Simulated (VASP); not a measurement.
Input:

```
CELL_PARAMETERS angstrom
      0.00000     2.12034     2.12034
      2.12034     0.00000     2.12034
      2.12034     2.12034     0.00000
ATOMIC_POSITIONS crystal
  Be 0.25000 0.25000 0.25000
  Be 0.75000 0.75000 0.75000
  C  0.00000 0.00000 0.00000
```

Method: PBE GGA, VASP's PBE PAW potentials (set 64) (plane waves; VASP 6.6.1). Numerical set-up: 520 eV cut-off, 9×9×9 Γ-centred mesh, Gaussian smearing of 0.050 eV, potentials Be C.

Problem. Give the stress tensor in GPa (positive for a compressed cell).

Solution. 
```
14.26   0.00   0.00
 0.00  14.26   0.00
 0.00   0.00  14.26
```
The pressure is its mean diagonal, 14.26 GPa.

The compound is Be2C in the antifluorite structure. This cell is one point of a volume scan, at 0.94 of the reference volume.
